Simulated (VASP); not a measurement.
# AgAu in VASP: settings compared

AgAu is run at these levels: r2SCAN+D3(BJ), PBE, r2SCAN, r2SCAN+rVV10, r2SCAN+D4; tasks: single point.

Program: VASP 6.6.1. These are calculated values, not measurements. Logs are shortened: lines on timing, memory, paths and dates and some standing lists are left out, and cuts for length are marked.

### Step 1. The cell of the first run

The structure is tetragonal, space group P4/mmm (No. 123). The conventional cell has a = 2.861 Å, b = 2.861 Å, c = 4.158 Å, α = 90.00°, β = 90.00°, γ = 90.00°. Ag (site symmetry 4/mmm) has 4 Ag at 2.86 Å and 8 Au at 2.90 Å within 3.8 Å. Au (site symmetry 4/mmm) has 4 Au at 2.86 Å and 8 Ag at 2.90 Å within 3.8 Å.

### Step 2. Single point, r2SCAN+D3(BJ)

The input, POSCAR:

```
AgAu
1.0
    2.8607800810      0.0000000000      0.0000000000
    0.0000000000      2.8607800810      0.0000000000
    0.0000000000      0.0000000000      4.1575839522
Ag Au
1 1
Direct
    0.0000000000      0.0000000000      0.0000000000
    0.5000000000      0.5000000000      0.5000000000
```

The input, INCAR.step1:

```
SYSTEM = AgAu
  PREC = Accurate
  ENCUT = 550
  ISMEAR = -1
  SIGMA = 0.05
  LREAL = .False.
  LASPH = .True.
  NELM = 120
  NBANDS = 18
  GGA = PE
  ALGO = Normal
  EDIFF = 1E-5
  LWAVE = .True.
  LCHARG = .False.
  GGA_COMPAT = .False.
```

The input, INCAR.step2:

```
SYSTEM = AgAu
  PREC = Accurate
  ENCUT = 550
  EDIFF = 1E-6
  ISMEAR = -1
  SIGMA = 0.05
  LREAL = .False.
  LASPH = .True.
  NELM = 120
  ALGO = Normal
  ISIF = 2
  LWAVE = .False.
  LCHARG = .False.
  METAGGA = R2SCAN
  LMIXTAU = .True.
  IVDW = 12
  VDW_S6 = 1.0
  VDW_S8 = 0.78981345
  VDW_A1 = 0.49484001
  VDW_A2 = 5.73083694
  NBANDS = 18
  ISTART = 1
  GGA_COMPAT = .False.
```

The input, KPOINTS:

```
regular mesh
0
Gamma
  9 9 6
  0 0 0
```

Potentials or basis: VASP PAW PBE potentials, release 64 (Ag, Au).

Command:

```console
> cat potpaw_PBE.64/Ag/POTCAR potpaw_PBE.64/Au/POTCAR > POTCAR
> cp INCAR.step1 INCAR
> mpirun -np 1 vasp_std > vasp.out
> cp INCAR.step2 INCAR
> mpirun -np 1 vasp_std > vasp.out
```

OUTCAR:

```text
SYSTEM = AgAu
   PREC = Accurate
   ENCUT = 550
   EDIFF = 1E-6
   ISMEAR = -1
   LREAL = .False.
   LASPH = .True.
   NELM = 120
   ISIF = 2
   METAGGA = R2SCAN
   IVDW = 12
   ISTART = 1
 IVDW          = 12

 ion  position               nearest neighbor table
   1  0.000  0.000  0.000-   2 2.90   2 2.90   2 2.90   2 2.90   2 2.90   2 2.90   2 2.90   2 2.90

   2  0.500  0.500  0.500-   1 2.90   1 2.90   1 2.90   1 2.90   1 2.90   1 2.90   1 2.90   1 2.90

  LATTYP: Found a simple tetragonal cell.
 ALAT       =     2.8607800810
 C/A-ratio  =     1.4533042857

  Lattice vectors:

 A1 = (   2.8607800810,   0.0000000000,   0.0000000000)
 A2 = (   0.0000000000,   2.8607800810,   0.0000000000)
 A3 = (   0.0000000000,   0.0000000000,   4.1575839522)

Analysis of symmetry for initial positions (statically):
=====================================================================
 Subroutine PRICEL returns:
 Original cell was already a primitive cell.

 Routine SETGRP: Setting up the symmetry group for a
 simple tetragonal supercell.

 Subroutine GETGRP returns: Found 16 space group operations
 (whereof 16 operations were pure point group operations)
 out of a pool of 16 trial point group operations.

The static configuration has the point symmetry D_4h.

Analysis of symmetry for dynamics (positions and initial velocities):
=====================================================================
 Subroutine PRICEL returns:
 Original cell was already a primitive cell.

 Routine SETGRP: Setting up the symmetry group for a
 simple tetragonal supercell.

 Subroutine GETGRP returns: Found 16 space group operations
 (whereof 16 operations were pure point group operations)
 out of a pool of 16 trial point group operations.

The dynamic configuration has the point symmetry D_4h.

 Subroutine INISYM returns: Found 16 space group operations
 (whereof 16 operations are pure point group operations),
 and found     1 'primitive' translations

----------------------------------------------------------------------------------------

                                     Primitive cell

  volume of cell :      34.0259

  direct lattice vectors                    reciprocal lattice vectors
     2.860780081  0.000000000  0.000000000     0.349555007  0.000000000  0.000000000
     0.000000000  2.860780081  0.000000000     0.000000000  0.349555007  0.000000000
     0.000000000  0.000000000  4.157583952     0.000000000  0.000000000  0.240524307

  length of vectors
     2.860780081  2.860780081  4.157583952     0.349555007  0.349555007  0.240524307

  position of ions in fractional coordinates (direct lattice)
     0.000000000  0.000000000  0.000000000
     0.500000000  0.500000000  0.500000000

  ion indices of the primitive-cell ions
   primitive index   ion index
                 1           1
                 2           2

----------------------------------------------------------------------------------------

 KPOINTS: regular mesh

Automatic generation of k-mesh.
 Grid dimensions read from file:
 generate k-points for:    9    9    6

 Generating k-lattice:

  Cartesian coordinates                     Fractional coordinates (reciprocal lattice)
     0.038839445  0.000000000  0.000000000     0.111111111  0.000000000  0.000000000
     0.000000000  0.038839445  0.000000000     0.000000000  0.111111111  0.000000000
     0.000000000  0.000000000  0.040087385     0.000000000  0.000000000  0.166666667

  Length of vectors
     0.038839445  0.038839445  0.040087385

  Shift w.r.t. Gamma in fractional coordinates (k-lattice)
     0.000000000  0.000000000  0.000000000

 Subroutine IBZKPT returns following result:
 ===========================================

 Found     60 irreducible k-points:

 Following reciprocal coordinates:
            Coordinates               Weight
  0.000000  0.000000  0.000000      1.000000
  0.111111  0.000000  0.000000      4.000000
  0.222222  0.000000  0.000000      4.000000
  0.333333  0.000000  0.000000      4.000000
  0.444444  0.000000  0.000000      4.000000
[... 51 lines left out ...]
      6       4.1270      2.00000
[... 10 lines left out ...]
     17      27.3615      0.00000
     18      27.7479      0.00000

 k-point     7 :       0.2222    0.1111    0.0000
  band No.  band energies     occupation
      1       1.0891      2.00000
      2       2.5043      2.00000
      3       2.8483      2.00000
      4       3.4228      2.00000
      5       4.1732      2.00000
      6       4.2998      2.00000
[... 10 lines left out ...]
     17      25.0629      0.00000
     18      27.2427      0.00000

 k-point     8 :       0.3333    0.1111    0.0000
  band No.  band energies     occupation
      1       2.0508      2.00000
      2       2.8695      2.00000
      3       3.1911      2.00000
      4       3.3905      2.00000
      5       3.7528      2.00000
      6       3.9994      2.00000
[... 10 lines left out ...]
     17      22.8988      0.00000
     18      27.1867      0.00000
[... 229 lines left out ...]
     17      24.6516      0.00000
     18      26.4489      0.00000

 k-point    20 :       0.4444    0.0000    0.1667
  band No.  band energies     occupation
      1       2.1266      2.00000
      2       2.6431      2.00000
      3       3.4634      2.00000
      4       3.6818      2.00000
      5       4.2521      2.00000
      6       4.3987      2.00000
[... 10 lines left out ...]
     17      26.0118      0.00000
     18      26.6246      0.00000

 k-point    21 :       0.1111    0.1111    0.1667
  band No.  band energies     occupation
      1       0.5753      2.00000
      2       2.3515      2.00000
      3       2.4152      2.00000
      4       3.6097      2.00000
      5       4.0455      2.00000
      6       4.1652      2.00000
[... 10 lines left out ...]
     17      25.3281      0.00000
     18      28.0264      0.00000

 k-point    22 :       0.2222    0.1111    0.1667
  band No.  band energies     occupation
      1       1.2786      2.00000
      2       2.5980      2.00000
      3       2.9436      2.00000
      4       3.5041      2.00000
      5       4.1728      2.00000
      6       4.1903      2.00000
[... 10 lines left out ...]
     17      25.7525      0.00000
     18      27.2785      0.00000

 k-point    23 :       0.3333    0.1111    0.1667
  band No.  band energies     occupation
      1       1.9790      2.00000
      2       2.8396      2.00000
      3       3.2214      2.00000
      4       3.5800      2.00000
      5       3.9703      2.00000
      6       4.0467      2.00000
[... 10 lines left out ...]
     17      24.9698      0.00000
     18      26.4002      0.00000

 k-point    24 :       0.4444    0.1111    0.1667
  band No.  band energies     occupation
      1       2.3118      2.00000
      2       2.7208      2.00000
      3       3.3613      2.00000
      4       3.6772      2.00000
      5       3.8486      2.00000
      6       4.1167      2.00000
[... 10 lines left out ...]
     17      23.6262      0.00000
     18      25.1627      0.00000

 [... further k-points ...]

------------------------ aborting loop because EDIFF is reached ----------------------------------------

 Edisp (eV)   -0.59465

 E8    (eV) :    -0.2088

  FORCE on cell =-STRESS in cart. coord.  units (eV):
  Direction    XX          YY          ZZ          XY          YZ          ZX
  --------------------------------------------------------------------------------------
  -------------------------------------------------------------------------------------
  Total       0.05109     0.05109     0.04147     0.00000    -0.00000    -0.00000
  in kB       2.40544     2.40544     1.95264     0.00000    -0.00000    -0.00000
  external pressure =        2.25 kB  Pullay stress =        0.00 kB

 VOLUME and BASIS-vectors are now :
 -----------------------------------------------------------------------------
  energy-cutoff  :      550.00
  volume of cell :       34.03
      direct lattice vectors                 reciprocal lattice vectors
     2.860780081  0.000000000  0.000000000     0.349555007  0.000000000  0.000000000
     0.000000000  2.860780081  0.000000000     0.000000000  0.349555007  0.000000000
     0.000000000  0.000000000  4.157583952     0.000000000  0.000000000  0.240524307

 POSITION                                       TOTAL-FORCE (eV/Angst)
 -----------------------------------------------------------------------------------
      0.00000      0.00000      0.00000         0.000000      0.000000      0.000000
      1.43039      1.43039      2.07879         0.000000      0.000000      0.000000
 -----------------------------------------------------------------------------------
    total drift:                                0.000000      0.000000     -0.000000

  FREE ENERGIE OF THE ION-ELECTRON SYSTEM (eV)
  ---------------------------------------------------
  free  energy   TOTEN  =       -72.7137719304 eV

  energy  without entropy=      -72.7098193235  energy(sigma->0) =      -72.71179563
```

Wall time 1.7 min (1 thread of Intel Xeon (Emerald Rapids), shared host); peak memory 0.19 GiB.

What came out:

```yaml
Free_energy: -72.7138 eV
Pressure: 0.2 GPa
Band_gap_on_the_k_mesh: zero (bands 11 and 12 overlap by 6.53 eV)
Dispersion_energy_per_atom: -0.297 eV
```

Levels at points of the mesh, in eV from the Fermi level:
```
           k point  band 7  band 8  band 9  band 10  band 11  band 12  band 13  band 14  band 15  band 16
(0.00, 0.00, 0.00)   -3.94   -3.85   -2.62    -2.48    -2.48     1.11     6.21    11.15    11.15    15.95
(0.00, 0.00, 0.50)   -4.21   -4.19   -3.69    -3.66    -3.66    -2.82    15.02    15.02    15.29    15.94
```

Caveat: the PAW data sets were made with another functional, which shifts forces and pressure a little; spin-orbit coupling is left out, which moves the levels of the heavy elements.

### Step 3. Single point, PBE (atoms moved at random)

The input, INCAR:

```
PREC = Accurate ; ENCUT = 500
EDIFF = 1E-6 ; ISMEAR = -1
SIGMA = 0.05 ; LREAL = F
LASPH = T ; NELM = 120
ALGO = Normal ; ISIF = 2
LWAVE = F ; LCHARG = T
GGA = PE ; LELF = T
LVHAR = T ; NBANDS = 18
GGA_COMPAT = F
```

The input, KPOINTS:

```
regular mesh
0
Gamma
  9 9 6
```

The input, POSCAR:

```
AgAu
1.0
    2.9180000000      0.0000000000      0.0000000000
    0.0000000000      2.9180000000      0.0000000000
    0.0000000000      0.0000000000      4.1895200000
Ag Au
1 1
Direct
   -0.0079580000      0.0027360000      0.0112560000
    0.5022200000      0.5121490000      0.4932500000
```

Potentials or basis: VASP PAW PBE potentials, release 64 (Ag, Au).

Command:

```console
> cat potpaw_PBE.64/Ag/POTCAR potpaw_PBE.64/Au/POTCAR > POTCAR
> mpirun -np 1 vasp_std > vasp.out
```

It took 67 s on 1 thread of Intel Xeon 8481C, shared host; peak memory 0.27 GiB.

The run converged. Its results:

```
Free energy            : -6.0594 eV
Pressure               : 0.3 GPa
Largest force          : 0.421 eV/Å
Band gap on the k mesh : zero (bands 11 and 12 overlap by 5.93 eV)
```

Forces on the atoms (eV/Å):
```
Ag   0.066  0.061 -0.412
Au  -0.066 -0.061  0.412
```

Stress tensor (GPa, compression positive):
```
 0.01  0.03 -0.16
 0.03  0.02 -0.15
-0.16 -0.15  0.87
```

Levels at points of the mesh, in eV from the Fermi level:
```csv
k point,band 7,band 8,band 9,band 10,band 11,band 12,band 13,band 14,band 15,band 16
"(0.00, 0.00, 0.00)",-3.49,-3.46,-2.33,-2.20,-2.20,1.26,5.80,10.34,10.34,15.24
"(0.00, 0.00, 0.50)",-3.84,-3.66,-3.35,-3.24,-3.22,-2.50,13.98,13.98,14.41,14.81
```

Caveat: the cell differs from its parent crystal (atoms moved at random); spin-orbit coupling is left out, which moves the levels of the heavy elements.

### Step 4. Single point, r2SCAN

This run uses another cell than the first one, of 15.52 Å³/atom.

The input, POSCAR:

```
AgAu
1.0
    2.7778135364      0.0000000000      0.0000000000
    0.0000000000      2.7778135364      0.0000000000
    0.0000000000      0.0000000000      4.0229053072
Ag Au
1 1
Direct
    0.0000000000      0.0000000000      0.0000000000
    0.5000000000      0.5000000000      0.5000000000
```

The input, INCAR.step1:

```
SYSTEM = AgAu
PREC = Accurate ; ENCUT = 550
ISMEAR = -1 ; SIGMA = 0.05
LREAL = .FALSE. ; LASPH = .TRUE.
NELM = 120 ; NBANDS = 18
GGA = PE ; ALGO = Normal
EDIFF = 1E-5 ; LWAVE = .TRUE.
LCHARG = .FALSE. ; GGA_COMPAT = .FALSE.
```

The input, INCAR.step2:

```
SYSTEM = AgAu
PREC = Accurate ; ENCUT = 550
EDIFF = 1E-6 ; ISMEAR = -1
SIGMA = 0.05 ; LREAL = .FALSE.
LASPH = .TRUE. ; NELM = 120
ALGO = Normal ; ISIF = 2
LWAVE = .FALSE. ; LCHARG = .TRUE.
METAGGA = R2SCAN ; LMIXTAU = .TRUE.
LELF = .TRUE. ; LVHAR = .TRUE.
NBANDS = 18 ; ISTART = 1
GGA_COMPAT = .FALSE.
```

The input, KPOINTS:

```
regular mesh
0
G
  9 9 6
  0 0 0
```

Command:

```console
> cat potpaw_PBE.64/Ag/POTCAR potpaw_PBE.64/Au/POTCAR > POTCAR
> cp INCAR.step1 INCAR
> mpirun -np 1 vasp_std > vasp.out
> cp INCAR.step2 INCAR
> mpirun -np 1 vasp_std > vasp.out
```

Run time: 74 s. Hardware: 1 thread of Intel Xeon (Emerald Rapids), shared host; peak memory 0.18 GiB.

The run converged. Its results:

* Free energy: -71.9135 eV
* Pressure: 20.5 GPa
* Band gap on the k mesh: zero (bands 11 and 12 overlap by 7.01 eV)

Levels at points of the mesh, in eV from the Fermi level:
```csv
k point,band 8,band 9,band 10,band 11,band 12,band 13,band 14,band 15
"(0.00, 0.00, 0.00)",-4.08,-2.71,-2.50,-2.50,0.92,7.05,11.50,11.50
"(0.00, 0.00, 0.50)",-4.50,-3.95,-3.95,-3.86,-2.96,15.77,15.77,15.85
```

Caveat: the cell stands under pressure; the PAW data sets were made with another functional, which shifts forces and pressure a little; spin-orbit coupling is left out, which moves the levels of the heavy elements.

### Step 5. Single point, r2SCAN+rVV10

The input, POSCAR:

```
AgAu
1.0
    2.8627262589      0.0000000000      0.0000000000
    0.0000000000      2.8627262589      0.0000000000
    0.0000000000      0.0000000000      4.1598910299
Ag Au
1 1
Direct
    0.0000000000      0.0000000000      0.0000000000
    0.5000000000      0.5000000000      0.5000000000
```

The input, INCAR.step1:

```
PREC = Accurate
ENCUT = 550
ISMEAR = -1
SIGMA = 0.05
LREAL = F
LASPH = T
NELM = 120
NBANDS = 18
GGA = PE
ALGO = Normal
EDIFF = 1E-5
LWAVE = T
LCHARG = F
GGA_COMPAT = F
```

The input, INCAR.step2:

```
PREC = Accurate
ENCUT = 550
EDIFF = 1E-6
ISMEAR = -1
SIGMA = 0.05
LREAL = F
LASPH = T
NELM = 120
ALGO = Normal
ISIF = 2
LWAVE = F
LCHARG = T
METAGGA = R2SCAN
LMIXTAU = T
LUSE_VDW = T
IVDW_NL = 2
BPARAM = 11.95
CPARAM = 0.0093
LELF = T
LVHAR = T
NBANDS = 18
ISTART = 1
GGA_COMPAT = F
```

The input, KPOINTS:

```
regular mesh
0
Gamma
  9 9 6
```

Command:

```console
> cat potpaw_PBE.64/Ag/POTCAR potpaw_PBE.64/Au/POTCAR > POTCAR
> cp INCAR.step1 INCAR
> mpirun -np 1 vasp_std > vasp.out
> cp INCAR.step2 INCAR
> mpirun -np 1 vasp_std > vasp.out
```

Run time: 2.3 min. Hardware: 1 thread of Intel Xeon (Emerald Rapids), shared host; peak memory 0.26 GiB.

It converged, with:

```
Free energy            : -71.5934 eV
Pressure               : 0.9 GPa
Band gap on the k mesh : zero (bands 11 and 12 overlap by 6.50 eV)
```

Levels at points of the mesh, in eV from the Fermi level:
| k point | band 7 | band 8 | band 9 | band 10 | band 11 | band 12 | band 13 | band 14 | band 15 | band 16 |
| --- | --- | --- | --- | --- | --- | --- | --- | --- | --- | --- |
| (0.00, 0.00, 0.00) | -3.91 | -3.82 | -2.60 | -2.46 | -2.46 | 1.10 | 6.20 | 11.13 | 11.13 | 15.93 |
| (0.00, 0.00, 0.50) | -4.18 | -4.18 | -3.66 | -3.64 | -3.64 | -2.79 | 15.00 | 15.00 | 15.26 | 15.91 |

Caveat: the PAW data sets were made with another functional, which shifts forces and pressure a little; spin-orbit coupling is left out, which moves the levels of the heavy elements.

### Step 6. Single point, r2SCAN+D4

This run uses another cell than the first one, of 17.14 Å³/atom.

The input, POSCAR:

```
AgAu
1.0
    2.8685717203      0.0000000000      0.0000000000
    0.0000000000      2.8685717203      0.0000000000
    0.0000000000      0.0000000000      4.1658342555
Ag Au
1 1
Direct
    0.0000000000      0.0000000000      0.0000000000
    0.5000000000      0.5000000000      0.5000000000
```

The input, INCAR.step1:

```
SYSTEM = AgAu
PREC = Accurate
ENCUT = 550
ISMEAR = -1
SIGMA = 0.05
LREAL = .FALSE.
LASPH = .TRUE.
NELM = 120
NBANDS = 18
GGA = PE
ALGO = Normal
EDIFF = 1E-5
LWAVE = .TRUE.
LCHARG = .FALSE.
GGA_COMPAT = .FALSE.
```

The input, INCAR.step2:

```
SYSTEM = AgAu
PREC = Accurate
ENCUT = 550
EDIFF = 1E-6
ISMEAR = -1
SIGMA = 0.05
LREAL = .FALSE.
LASPH = .TRUE.
NELM = 120
ALGO = Normal
ISIF = 2
LWAVE = .FALSE.
LCHARG = .TRUE.
METAGGA = R2SCAN
LMIXTAU = .TRUE.
IVDW = 13
VDW_S6 = 1.0
VDW_S8 = 0.6018749
VDW_A1 = 0.51559235
VDW_A2 = 5.77342911
LELF = .TRUE.
LVHAR = .TRUE.
NBANDS = 18
ISTART = 1
GGA_COMPAT = .FALSE.
```

The input, KPOINTS:

```
Automatic mesh
0
G
  9 9 6
  0 0 0
```

Potentials or basis: VASP PAW PBE potentials, release 64 (Ag, Au).

Command:

```console
> cat potpaw_PBE.64/Ag/POTCAR potpaw_PBE.64/Au/POTCAR > POTCAR
> cp INCAR.step1 INCAR
> mpirun -np 1 vasp_std > vasp.out
> cp INCAR.step2 INCAR
> mpirun -np 1 vasp_std > vasp.out
```

Wall time 84 s (1 thread of Intel Xeon (Emerald Rapids), shared host); peak memory 0.19 GiB.

It converged, with:

- Free energy: -72.5571 eV
- Pressure: 0.2 GPa
- Band gap on the k mesh: zero (bands 11 and 12 overlap by 6.49 eV)
- Dispersion energy per atom: -0.217 eV

Levels at points of the mesh, in eV from the Fermi level:
| k point | band 7 | band 8 | band 9 | band 10 | band 11 | band 12 | band 13 | band 14 | band 15 | band 16 |
| --- | --- | --- | --- | --- | --- | --- | --- | --- | --- | --- |
| (0.00, 0.00, 0.00) | -3.91 | -3.83 | -2.62 | -2.47 | -2.47 | 1.14 | 6.17 | 11.11 | 11.11 | 15.95 |
| (0.00, 0.00, 0.50) | -4.19 | -4.16 | -3.67 | -3.64 | -3.64 | -2.81 | 14.96 | 14.96 | 15.26 | 15.87 |

Caveat: the PAW data sets were made with another functional, which shifts forces and pressure a little; spin-orbit coupling is left out, which moves the levels of the heavy elements.

### Step 7. The runs side by side

```tsv
level	cell	cutoff (eV)	gap on the mesh (eV)	pressure (GPa)
r2SCAN+D3(BJ)	a = 2.861, b = 2.861, c = 4.158 Å, 2 atoms, atomic positions A	550	none	0.2
PBE	a = 2.918, b = 2.918, c = 4.190 Å, 2 atoms, atomic positions B	500	none	0.3
r2SCAN	a = 2.778, b = 2.778, c = 4.023 Å, 2 atoms, atomic positions A	550	none	20.5
r2SCAN+rVV10	a = 2.863, b = 2.863, c = 4.160 Å, 2 atoms, atomic positions A	550	none	0.9
r2SCAN+D4	a = 2.869, b = 2.869, c = 4.166 Å, 2 atoms, atomic positions A	550	none	0.2
```

Alike in all rows: task single point; potentials or basis VASP PAW PBE potentials, release 64 (Ag, Au); no spin polarisation; k mesh 9 × 9 × 6; smearing fermi-dirac 0.05 eV.

Caveats: spin-orbit coupling is left out, which moves the levels of the heavy elements; the PAW data sets were made with another functional, which shifts forces and pressure a little (at least some runs); the cell stands under pressure (at least some runs).

Total energies depend on the potentials used, so only differences within one code and one set of settings carry meaning.
